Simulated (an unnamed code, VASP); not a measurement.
## NiO in two plane-wave programs

Wanted: the spread between two codes on one cell, functional and k mesh.

Method: plane waves, with VASP 6.6.1 beside it; band structure at HSE03, in the unnamed code.

## Step 1: Starting point

It takes space group Fm-3m (No. 225, cubic). Conventional cell: a = 4.172 Å, b = 4.172 Å, c = 4.172 Å, α = 90.00°, β = 90.00°, γ = 90.00°. Nearest to Ni lie 6 O at 2.09 Å. Nearest to O lie 6 Ni at 2.09 Å. Farther neighbours and most contacts between anions are not listed.

## Step 2: unnamed code: band structure, HSE03

The unnamed code runs on its default PAW (the set named soft_2) files.

A single point gives forces, pressure and levels at one fixed geometry, so differences don't come from the geometry; what else differs is listed under the comparison.

The input, input.yaml:

```yaml
crystal:
  lattice:
    - [0.0, 2.0859016414, 2.0859016414]
    - [2.0859016414, 0.0, 2.0859016414]
    - [2.0859016414, 2.0859016414, 0.0]
  atoms:
    - { symbol: Ni, position: [0.0, 0.0, 0.0], spin: 1.0 }
    - { symbol: O, position: [0.5, 0.5, 0.5] }
hamiltonian:
  xc: { exchange: pbe, correlation: pbe, exx: { coeff: 0.25, omega: 0.3 } }
  pseudopotentials: { kind: paw }
magnetization:
  spin_polarized: true
kpoints:
  mp_grid: { grid: [6, 6, 6] }
  band_path:
    path:
      - [0.0, 0.0, 0.0]
      - [0.5, 0.0, 0.5]
      - [0.5, 0.2, 0.7]
      - [0.4, 0.35, 0.75]
      - [0.15, 0.15, 0.3]
      - [0.2, 0.2, 0.2]
      - [0.55, 0.4, 0.55]
      - [0.6, 0.25, 0.65]
      - [0.5, 0.25, 0.75]
      - [0.5, 0.5, 0.5]
      - [0.375, 0.375, 0.75]
      - [0.5, 0.0, 0.5]
    npoints: 1
scf:
  occupations: { method: gaussian, width: 0.02 }
  n_extra_bands: 9
output:
  forces: true
  stress: true
  eigenvalues: true
  write_density: true
  write_potential: true
  elf: true
  volumetric_format: npy
```

Run with:

```bash
> dft run input.yaml --threads 4 --pin off --max-ram 9216MiB --backend cpu --events-out ev --progress --plain --runs-dir out
```

Numbers of over 12 decimals in the logs are rounded to 6 here.

What it wrote:

```text
Warning: output.stress: scf.convergence.dr2_threshold = 1e-7 eV (the SCF's general default) is looser than the 2e-10 eV advised for a printed stress (1e-10 eV for each atom of the cell: 2). What an SCF threshold leaves in a stress goes as its square root, and in the free energy as the threshold itself, and one threshold admits the most on a small cell: [figures from the program's tests cut] Set scf.convergence.dr2_threshold to 2e-10 eV or tighter. The threshold is an SCF's pass mark: one that does not reach it within its budget of iterations ends unconverged, or closes short of it on a stop that the run arms, and scf.convergence.dr2_threshold's page says what that costs each kind of run
Warning: output.stress: scf.exx.energy_threshold = 1e-6 eV is looser than the 2e-8 eV advised for a stress under a hybrid functional (1e-8 eV for each atom of the cell: 2). Every SCF of the exchange loop can meet its threshold on dr2 while the loop round them stops early: no threshold on dr2 bounds what that leaves in the stress. Set scf.exx.energy_threshold to 2e-8 eV or tighter. The threshold is the loop's pass mark: a loop that does not reach it within its budget of cycles ends unconverged, and scf.exx.energy_threshold's page has the law
scf.n_extra_bands = 9 over 12 filled bands (N_el = 24.0): the run solves 21 bands
Engine: dft, aarch64-unknown-linux-gnu
Pseudopotentials: kind: paw
Pseudopotential: Ni, paw, valence charge 18, recommended cutoff 420 eV (normal), Ni.paw
Pseudopotential: O, paw, valence charge 6, recommended cutoff 420 eV (normal), O.paw
Functional definition: unnamed
  parameter a_1 = 0.25
  parameter omega_1 = 0.3/angstrom
  exchange = pbe_x + (-a_1)*pbe_x_sr(omega_1) + a_1*exact_x_sr(omega_1)
  correlation = pbe_c
Crystal: 2 atoms, lattice volume = 18.151 Å³
Basis set: ecut = 420 eV, 339 PW (Γ), exchange–correlation on 40×40×40 points (8 copies of the dense FFT grid, shifted against one another)
Bands: 21, of which v1, the nominal top of the filled ones, is band 12 counted from 1 (11 counted from 0)
Symmetry: 48 space group operations
Space group: Fm-3m (ITA 225), of the structure as read, at distance tolerance 2.6e-5 Å
Magnetic group: BNS 225.116 (UNI 1618), of the structure as read, at distance tolerance 2.6e-5 Å
k-points: 16 of 216
Non-local potential: Ni, projectors of the file, l = 0: 3, l = 1: 2, l = 2: 3, l = 3: 1
Non-local potential: O, projectors of the file, l = 0: 2, l = 1: 2, l = 2: 1
PAW form: soft (Blöchl's): semilocal exchange-correlation on the pseudo side does not see the compensation charge
PAW frozen core: Ni, regenerated for the run's functional, and the local potential with it (the file was generated under x = pbe(κ = 0.804, μ = 0.219515), c = pbe(β = 0.066725))
PAW frozen core: O, regenerated for the run's functional, and the local potential with it (the file was generated under x = pbe(κ = 0.804, μ = 0.219515), c = pbe(β = 0.066725))
PAW one-centre angular grid: Ni, 590 points (default); XC on 64 Gauss nodes
PAW one-centre angular grid: O, 110 points (default); XC on 96 Gauss nodes
Initial density: superposition of atomic densities (chi_scale 0.1, normalization cell, long waves kept (reshape's long-wave potential 0.00 eV rms))
Starting moments: Σ|m| = 1 μB on 1 of 2 sites
Initial wavefunctions: pseudopotential atomic-orbital guess
Functional: x = pbe(κ = 0.804, μ = 0.219515), c = pbe(β = 0.066725), warm-up for x = pbe(κ = 0.804, μ = 0.219515) + 0.25 (exact − pbe) at short range (hse, ω = 0.3 Å⁻¹), c = pbe(β = 0.066725)
SCF iter   1: F=—  HF=-6409.270536 eV  |F-HF|=—  |Δ(HF+E_count)|=         —  Δρ=3.08e-1 (↑1.49e-1 ↓3.08e-1)  dr2=2.83e1  dr2_m=1.35e0  M=0.185 μB ∫|m|=0.191 μB  β_m=0.30  ethr=1.00e-1  ⟨swp⟩=6.2  Hψ=2203  notcnv=0
preconditioner: auto → none  [metal: Δε(μ)=0.014 eV  Ē_g=22.709 eV  σ=0.020 eV  W_gap=0.34  n_scr=8 (ndim 8)  ℏωp=34.9 eV  f_vac=0.000  D(μ)=5.09/eV (n_scr^D=112)  sad-step TF]
iter 2 solved again at ethr=1.76e-3 eV; its pass at ethr=1.00e-1 eV (dr2=4.23e-1 eV) is discarded
SCF iter   2: F=—  HF=-6405.829700 eV  |F-HF|=—  |Δ(HF+E_count)|=    3.44e0  Δρ=6.69e-2 (↑6.69e-2 ↓5.43e-2)  dr2=4.43e-1  dr2_m=1.86e-1  M=0.432 μB ∫|m|=0.433 μB  β_m=0.30  ethr=1.76e-3  ⟨swp⟩=3.6  Hψ=2858  notcnv=0  defer=12
SCF iter   3: F=—  HF=-6405.610883 eV  |F-HF|=—  |Δ(HF+E_count)|=   2.19e-1  Δρ=5.70e-2 (↑4.51e-2 ↓5.70e-2)  dr2=2.15e-1  dr2_m=3.09e-1  M=0.222 μB ∫|m|=0.245 μB  β_m=0.30  ethr=1.76e-3  ⟨swp⟩=3.4  Hψ=1534  notcnv=0  defer=1
SCF iter   4: F=—  HF=-6405.554239 eV  |F-HF|=—  |Δ(HF+E_count)|=   5.66e-2  Δρ=3.15e-2 (↑3.15e-2 ↓3.06e-2)  dr2=1.23e-3  dr2_m=1.59e-1  M=0.222 μB ∫|m|=0.236 μB  β_m=0.30  ethr=8.96e-4  ⟨swp⟩=3.1  Hψ=1554  notcnv=0  defer=1
SCF iter   5: F=—  HF=-6405.572117 eV  |F-HF|=—  |Δ(HF+E_count)|=   1.79e-2  Δρ=2.81e-2 (↑2.81e-2 ↓1.76e-2)  dr2=1.55e-2  dr2_m=8.52e-2  M=0.222 μB ∫|m|=0.230 μB  β_m=0.30  ethr=5.14e-6  ⟨swp⟩=4.1  Hψ=1970  notcnv=0  defer=1
SCF iter   6: F=—  HF=-6405.573951 eV  |F-HF|=—  |Δ(HF+E_count)|=   1.83e-3  Δρ=1.72e-2 (↑1.58e-2 ↓1.72e-2)  dr2=7.95e-4  dr2_m=4.52e-2  M=0.222 μB ∫|m|=0.227 μB  β_m=0.30  ethr=5.14e-6  ⟨swp⟩=3.6  Hψ=1918  notcnv=0
[...]
Mixer restart at iter 9: flushing history
SCF iter  10: F=—  HF=-6405.149466 eV  |F-HF|=—  |Δ(HF+E_count)|=   1.04e-7  Δρ=1.07e-5 (↑7.94e-6 ↓1.07e-5)  dr2=4.43e-9  dr2_m=1.40e-8  M=2.000 μB ∫|m|=2.030 μB  β_m=0.92  ethr=1.25e-12 (applied; sched 1.00e-12)  ⟨swp⟩=4.6  Hψ=1769  notcnv=0
SCF iter  11: F=—  HF=-6405.149466 eV  |F-HF|=—  |Δ(HF+E_count)|=   1.22e-8  Δρ=6.33e-6 (↑6.33e-6 ↓2.33e-6)  dr2=5.60e-9  dr2_m=1.78e-9  M=2.000 μB ∫|m|=2.030 μB  β_m=0.96  ethr=1.23e-12 (applied; sched 1.00e-12)  ⟨swp⟩=4.1  Hψ=1715  notcnv=0
SCF iter  12: F=—  HF=-6405.149466 eV  |F-HF|=—  |Δ(HF+E_count)|=   1.04e-8  Δρ=1.07e-5 (↑5.42e-6 ↓1.07e-5)  dr2=3.21e-8  dr2_m=1.53e-9  M=2.000 μB ∫|m|=2.030 μB  β_m=0.68  ethr=1.27e-12 (applied; sched 1.00e-12)  ⟨swp⟩=4.2  Hψ=1783  notcnv=0  recentre
SCF iter  13: F=—  HF=-6405.149466 eV  |F-HF|=—  |Δ(HF+E_count)|=   1.07e-8  Δρ=5.61e-7 (↑5.61e-7 ↓3.16e-7)  dr2=2.34e-11  dr2_m=2.92e-11  M=2.000 μB ∫|m|=2.030 μB  β_m=0.79  ethr=1.23e-12 (applied; sched 1.00e-12)  ⟨swp⟩=4.1  Hψ=1727  notcnv=0
SCF iter  14: F=—  HF=-6405.149466 eV  |F-HF|=—  |Δ(HF+E_count)|=  1.91e-11  Δρ=3.45e-7 (↑8.59e-8 ↓3.45e-7)  dr2=1.92e-11  dr2_m=2.92e-12  M=2.000 μB ∫|m|=2.030 μB  β_m=0.70  ethr=1.00e-12  ⟨swp⟩=2.4  Hψ=1078  notcnv=0
SCF iter  15: F=-6405.149466 eV  HF=-6405.149466 eV  |F-HF|=9.09e-13  |Δ(HF+E_count)|=  7.28e-12  Δρ=4.11e-8 (↑4.11e-8 ↓2.10e-8)  dr2=8.16e-14  dr2_m=1.46e-13  M=2.000 μB ∫|m|=2.030 μB  ethr=1.00e-12  ⟨swp⟩=2.0  Hψ=1056  notcnv=0
SCF 4 converged in 15 iterations: F = -6405.149466 eV  dr2 = 8.16e-14
  Residual-converged pass: ⟨swp⟩=3.9  Hψ=1529  notcnv=0  max |occ|·‖R‖ = 9.9e-9 eV (tolerance 1.0e-8 eV)  dr2=1.06e-13  dr2_m=2.14e-13  dr2_onsite=1.75e-13  max |Δocc| = 0.0e0
hybrid outer 3: dexx = +9.945e-5 eV, tail = 4.41e-7 eV, magnetization grown 1.1064 times (not accepted), Δε = 7.72e-2 eV (about 2.53e-3 eV left of the loop's levels)
Exchange kernel: α = 0.2500, screened, ω = 0.3000 Å⁻¹, Wigner–Seitz truncation, v(0) = 502.5879 eV·Å³, q-mesh 6×6×6, nearest image of the exchange supercell L = 17.70 Å, pair-density grid 12×12×12, without the augmentation charges, whose exchange is taken in its separable form by FFT convolution over the k-point mesh (sized by the pseudopotential files, 18×18×18 at the most), smooth part of the exact exchange by density-matrix convolution
Frozen-core exchange: fock
SCF iter   1: F=—  HF=-6405.149468 eV  |F-HF|=—  |Δ(HF+E_count)|=         —  Δρ=5.48e-6 (↑5.48e-6 ↓3.71e-6)  dr2=2.74e-9  dr2_m=1.58e-9  M=2.000 μB ∫|m|=2.030 μB  β_m=0.30  ethr=6.43e-9  ⟨swp⟩=3.7  Hψ=1578  notcnv=0
preconditioner: auto → none  [insulator: Δε(μ)=2.737 eV  Ē_g=24.659 eV  σ=0.020 eV  W_gap=1.00  n_scr=8 (ndim 8)  ℏωp=34.9 eV  f_vac=0.000  D(μ)=0.00/eV (n_scr^D=0)]
SCF iter   2: F=-6405.149468 eV  HF=-6405.149468 eV  |F-HF|=8.39e-10  |Δ(HF+E_count)|=   3.66e-9  Δρ=3.68e-6 (↑3.68e-6 ↓2.46e-6)  dr2=7.05e-10  dr2_m=8.62e-10  M=2.000 μB ∫|m|=2.030 μB  ethr=1.06e-11  ⟨swp⟩=4.0  Hψ=1591  notcnv=0
SCF 5 converged in 2 iterations: F = -6405.149468 eV  dr2 = 7.05e-10
  Residual-converged pass: ⟨swp⟩=2.1  Hψ=889  notcnv=0  max |occ|·‖R‖ = 2.3e-6 eV (tolerance 2.4e-6 eV)  dr2=7.06e-10  dr2_m=8.63e-10  dr2_onsite=2.89e-10  max |Δocc| = 0.0e0
hybrid outer 4: dexx = +2.966e-9 eV, tail = 5.76e-9 eV, Δε = 3.16e-4 eV (about 1.08e-4 eV left of the loop's levels), ΔF = 9.47e-30 eV/Å (tail 4.76e-30)
at 1 of the mixer's solves, all of them in the SCFs whose states led to this one, it left a direction of its history that read negative out of its fit and stepped the other way along it
NSCF: frozen V_eff on 12 k-points
this state was not tested for a lower state beside it, because the functional holds exact exchange (a hybrid, or Hartree-Fock), whose exchange loop this test does not read (fock_operator); the stability check (scf.self_checks: high) cannot read this state: a pseudopotential is PAW: the check reads norm-conserving sets alone
hybrid SCF converged: 4 outer / 43 inner (+100 warm-up), last move |dexx| = 2.97e-9 eV, tail = 5.76e-9 eV
Magnetization: 2.0000 μB (13.0000 up, 11.0000 down)
Absolute magnetization: 2.0285 μB (∫|ρ↑−ρ↓|, with the PAW one-centre terms)
Spin contamination: 0.0031 ħ² per cell (⟨S²⟩ above its minimum at these occupations)
Per-site moments (μB) at R_I (Å): [(1.722707, 0.860434), (0.241763, 0.860434)]
Free energy (F): -6405.149468 eV
Frozen-core exchange: fock
Harris-Foulkes:  -6405.149468 eV  (|F-HF|=8.39e-10)
Internal energy: -6405.149468 eV  (E = F + TS)
E sigma→0 (E₀):  -6405.149468 eV
Fermi energy:    14.516872 eV
--- Per-component energies (eV) ---
  E_band       = -400.497125
  E_kinetic    = 451.420321
  E_local      = -3990.180678  (includes V_loc(G=0)·N_el)
  E_nonlocal   = 693.980562
  E_hartree    = 1643.520590
  E_xc         = -127.377357
  E_vxc        = -161.387187  (∫ρ·V_xc dr)
  E_exx        = -112.873168  (= α·E_x^exact, valence–valence)
  E_paw        = -1708.601685  (= ΣΔE_a)
  E_vpaw       = -455.629209  (= ΣTr[D̂ρ^β])
  E_aug_tail   = 0.003183  (compensation charges beyond the density's cutoff)
  E_ewald      = -3254.798910
  E_core_change = -0.242326  (= ΣΔE_core)
  E_smearing   = -0.000000  (= −TS)
  E_closure    = -0.000000  (closes the sum)
  Σ components = -6405.149468   (vs F -6405.149468, Δ=9.09e-13)
--- Forces (eV/Å), atoms counted from 1 ---
  atom   1  Ni    -0.00000000     0.00000000     0.00000000
  atom   2  O      0.00000000    -0.00000000    -0.00000000
  max |Σ_I F_I| component: 2.01e-29 eV/Å
--- Stress (GPa, compression-positive) ---
        3.663144       0.000000       0.000000
        0.000000       3.663144       0.000000
       -0.000000       0.000000       3.663144
  P = ⅓ Tr σ = 3.6631 GPa (36.631 kbar)
--- Band table (eV; the first three rows and the last of 32) ---
  k-point 0 ↑: bands = [... 8 lower, 9.1054, 9.1054, 10.7308, 10.7308, 10.7308, 16.5056, 32.8237, 33.9264, ... 5 higher]
  k-point 1 ↑: bands = [... 8 lower, 9.1967, 9.1967, 10.2296, 11.5627, 11.5627, 18.1580, 29.0618, 32.8566, ... 5 higher]
  k-point 2 ↑: bands = [... 8 lower, 9.5238, 9.5238, 10.4082, 12.6829, 12.6829, 20.1825, 26.1370, 30.2909, ... 5 higher]
  k-point 15 ↓: bands = [... 8 lower, 11.0201, 11.3384, 11.4121, 16.9052, 17.4410, 23.5586, 26.3856, 26.5094, ... 5 higher]
```

Run time: 35 s. Hardware: 4 threads of Arm Neoverse V1, shared host; peak memory 0.71 GiB.

(Continued in part 2 of 2.)

[Lines on the potential files, build, host, timing and source positions are cut from VASP's logs without a mark.]

[Logs are printed without paths, hosts, clocks, repeated set-up lines and the standing remarks that a program may print on its own settings, such as how far it seeks lower states.]

[Hosts, paths, dates, database ids (printed as entryN), source tags and the programs' standing remarks are cut or masked in the printed files.]
